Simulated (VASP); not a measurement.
These are PBE GGA, VASP's PBE PAW potentials (set 64) (plane waves; VASP 6.6.1) values and carry that method's errors.

Input for VASP

**INCAR**
```
SYSTEM = TiB
PREC = Accurate
ENCUT = 520
EDIFF = 1E-7
NELM = 100
ALGO = Normal
LREAL = .FALSE.
LASPH = .TRUE.
ISMEAR = 0
SIGMA = 0.05
GGA = PE
LMAXMIX = 4
LWAVE = .FALSE.
LCHARG = .FALSE.
LORBIT = 11
ICHARG = 11
```

**POSCAR**
```
TiB
1
    3.8644550671    -0.0000000000     0.0000000000
   -1.9322275335     3.3467166440    -0.0000000000
    0.0000000000     0.0000000000     4.4526945776
Ti B
2 2
Direct
  0.3333330000   0.6666670000   0.9374748880
  0.6666670000   0.3333330000   0.4374748880
  0.3333330000   0.6666670000   0.4375251120
  0.6666670000   0.3333330000   0.9375251120
```

KPOINTS:
```
k-points along high-symmetry lines
10
Line-mode
Reciprocal
  0.000000   0.000000   0.000000 ! GAMMA
  0.500000   0.000000   0.000000 ! M

  0.500000   0.000000   0.000000 ! M
  0.333333   0.333333   0.000000 ! K

  0.333333   0.333333   0.000000 ! K
  0.000000   0.000000   0.000000 ! GAMMA

  0.000000   0.000000   0.000000 ! GAMMA
  0.000000   0.000000   0.500000 ! A

  0.000000   0.000000   0.500000 ! A
  0.500000   0.000000   0.500000 ! L

  0.500000   0.000000   0.500000 ! L
  0.333333   0.333333   0.500000 ! H

  0.333333   0.333333   0.500000 ! H
  0.000000   0.000000   0.500000 ! A

  0.500000   0.000000   0.500000 ! L
  0.500000   0.000000   0.000000 ! M

  0.333333   0.333333   0.500000 ! H
  0.333333   0.333333   0.000000 ! K
```

POTCAR, in this order: Ti_sv B (PBE.64 set). Program: vasp_std. Read from the step before: CHGCAR.

Output

### OUTCAR
```
 ion  position               nearest neighbor table
   1  0.333  0.667  0.937-   3 2.23   3 2.23   4 2.23   4 2.23   4 2.23
   2  0.667  0.333  0.437-   4 2.23   4 2.23   3 2.23   3 2.23   3 2.23
   3  0.333  0.667  0.438-   1 2.23   1 2.23   2 2.23   2 2.23   2 2.23
   4  0.667  0.333  0.938-   2 2.23   2 2.23   1 2.23   1 2.23   1 2.23
  LATTYP: Found a hexagonal cell.
 ALAT       =     3.8644550671
 C/A-ratio  =     1.1522179713
 Subroutine PRICEL returns:
 Original cell was already a primitive cell.
 Subroutine GETGRP returns: Found 12 space group operations
The static configuration has the point symmetry C_3v.
 The point group associated with its full space group is C_6v.
The dynamic configuration has the point symmetry C_3v.
 Subroutine INISYM returns: Found 12 space group operations
   k-points           NKPTS =     90   k-points in BZ     NKDIM =     90   number of bands    NBANDS=     19
   number of dos      NEDOS =    301   number of ions     NIONS =      4
   total plane-waves  NPLWV =  32400
   dimension x,y,z NGX =    30 NGY =   30 NGZ =   36
   dimension x,y,z NGXF=    60 NGYF=   60 NGZF=   72
   ions per type =               2   2
   PREC   = accura    normal or accurate (medium, high low for compatibility)
   ISTART =      0    job   : 0-new  1-cont  2-samecut
   ICHARG =     11    charge: 1-file 2-atom 10-const
   ISPIN  =      1    spin polarized calculation?
   LNONCOLLINEAR =      F non collinear calculations
   LSORBIT =      F    spin-orbit coupling
   INIWAV =      1    electr: 0-lowe 1-rand  2-diag
   ENCUT  =  520.0 eV  38.22 Ry    6.18 a.u.   7.19  7.19  8.28*2*pi/ulx,y,z
   NELM   =    100;   NELMIN=  2; NELMDL= -5     # of ELM steps
   EDIFF  = 0.1E-06   stopping-criterion for ELM
   LREAL  =      F    real-space projection
   NLSPLINE    = F    spline interpolate recip. space projectors
   LMAXMIX     =    4 max onsite mixed and CHGCAR
   VOSKOWN=      0    Vosko Wilk Nusair interpolation
   EDIFFG = 0.1E-05   stopping-criterion for IOM
   NSW    =      0    number of steps for IOM
   NBLOCK =      1;   KBLOCK =      1    inner block; outer block
   IBRION =     -1    ionic relax: 0-MD 1-quasi-New 2-CG
   NFREE  =      0    steps in history (QN), initial steepest desc. (CG)
   ISIF   =      2    stress and relaxation
   ISYM   =      2    0-nonsym 1-usesym 2-fastsym
   TEIN   =    0.0    initial temperature
   TEBEG  =    0.0;   TEEND  =   0.0 temperature during run
   SMASS  =  -3.00    Nose mass-parameter (am)
   PSTRESS=    0.0 pullay stress
   NELECT =      30.0000    total number of electrons
   EFERMI =   0.00;   METHOD = LEGACY
   ISMEAR =     0;   SIGMA  =   0.05  broadening in eV -4-tet -1-fermi 0-gaus
   IALGO  =     38    algorithm
   LDIAG  =      T    sub-space diagonalisation (order eigenvalues)
   IMIX   =      4    mixing-type and parameters
     AMIX     =   0.40;   BMIX     =  1.00
     AMIX_MAG =   1.60;   BMIX_MAG =  1.00
     AMIN     =   0.10
   GGA     = PE    functional components
   VOSKOWN =     0    Vosko Wilk Nusair interpolation
   LHFCALC =     F    Hartree Fock is set to
   LHFONE  =     F    Hartree Fock one center treatment
   AEXX    =    0.0000 exact exchange contribution
   IVDW    =     0    specifies the selected vdW correction
   LEPSILON=     F    determine dielectric tensor
   LRPA    =     F    only Hartree local field effects (RPA)
  energy-cutoff  :      520.00
  volume of cell :       57.59
      direct lattice vectors                 reciprocal lattice vectors
     3.864455067  0.000000000  0.000000000     0.258768696  0.149400159  0.000000000
    -1.932227534  3.346716644  0.000000000     0.000000000  0.298800319  0.000000000
     0.000000000  0.000000000  4.452694578     0.000000000  0.000000000  0.224583111
 k-point     1 :   0.0000 0.0000 0.0000  plane waves:    1511
 k-point     2 :   0.0556 0.0000 0.0000  plane waves:    1523
 k-point     3 :   0.1111 0.0000 0.0000  plane waves:    1537
 k-point     4 :   0.1667 0.0000 0.0000  plane waves:    1539
 k-point     5 :   0.2222 0.0000 0.0000  plane waves:    1541
 k-point     6 :   0.2778 0.0000 0.0000  plane waves:    1540
...
```

OSZICAR:
```
       N       E                     dE             d eps       ncg     rms          rms(c)
DAV:   1     0.324258204982E+03    0.32426E+03   -0.16341E+04  3420   0.183E+03
DAV:   2     0.131770533232E+02   -0.31108E+03   -0.30552E+03  3435   0.511E+02
DAV:   3    -0.250717944633E+02   -0.38249E+02   -0.37112E+02  6743   0.144E+02
DAV:   4    -0.280318187163E+02   -0.29600E+01   -0.29445E+01  4435   0.389E+01
DAV:   5    -0.282400830388E+02   -0.20826E+00   -0.20803E+00  5257   0.780E+00
DAV:   6    -0.282428616120E+02   -0.27786E-02   -0.27778E-02  4325   0.109E+00
DAV:   7    -0.282429770930E+02   -0.11548E-03   -0.11547E-03  5371   0.188E-01
DAV:   8    -0.282429784633E+02   -0.13703E-05   -0.13702E-05  4340   0.201E-02
DAV:   9    -0.282429785260E+02   -0.62742E-07   -0.62978E-07  4406   0.365E-03
   1 F= -.28242979E+02 E0= -.28239062E+02  d E =-.783372E-02
```

OUTCAR:
```
 val. band max:        4.8255238380   @ k =   0.3333   0.3333   0.5000

 cond. band min:       4.8391830593   @ k =   0.3333   0.3333   0.4444



 k-point     1 :       0.0000    0.0000    0.0000
  band No.  band energies     occupation
      1     -51.1994      2.00000
      2     -51.1505      2.00000
      3     -27.4987      2.00000
      4     -27.4987      2.00000
      5     -27.4968      2.00000
      6     -27.4027      2.00000
      7     -27.4027      2.00000
      8     -27.2555      2.00000
      9      -3.0253      2.00000
     10      -0.0741      2.00000
     11       4.0030      2.00000
     12       4.0030      2.00000
     13       4.0232      2.00000
     14       4.1691      2.00000
     15       4.1691      2.00000
     16       6.0704      0.00000
     17       6.0705      0.00000
     18       7.0205      0.00000
     19       7.9728      0.00000

 k-point     2 :       0.0556    0.0000    0.0000
  band No.  band energies     occupation
      1     -51.1990      2.00000
      2     -51.1507      2.00000
      3     -27.4995      2.00000
      4     -27.4992      2.00000
      5     -27.4951      2.00000
      6     -27.4042      2.00000
      7     -27.4025      2.00000
      8     -27.2571      2.00000
      9      -2.9903      2.00000
     10      -0.0662      2.00000
     11       3.9734      2.00000
     12       4.0045      2.00000
     13       4.0232      2.00000
     14       4.1507      2.00000
     15       4.2250      2.00000
     16       6.0257      0.00000
     17       6.0483      0.00000
     18       7.0592      0.00000
     19       7.9933      0.00000

 k-point     3 :       0.1111    0.0000    0.0000
  band No.  band energies     occupation
      1     -51.1978      2.00000
      2     -51.1516      2.00000
      3     -27.5019      2.00000
      4     -27.5009      2.00000
      5     -27.4900      2.00000
      6     -27.4083      2.00000
      7     -27.4017      2.00000
      8     -27.2617      2.00000
...
```

The density is held fixed in this step, so its total energy and stress have no physical meaning. This cell is a metal: bands cross the Fermi level along the path, so the lines "val. band max" and "cond. band min" only give the sampled levels next to the Fermi level and don't show a band gap.

The structure was generated: TiB was put into the wurtzite type (P6_3mc), which need not be its known phase. It was relaxed first, which changed the volume by -36 %. The relaxed cell has space group P6_3/mmc.
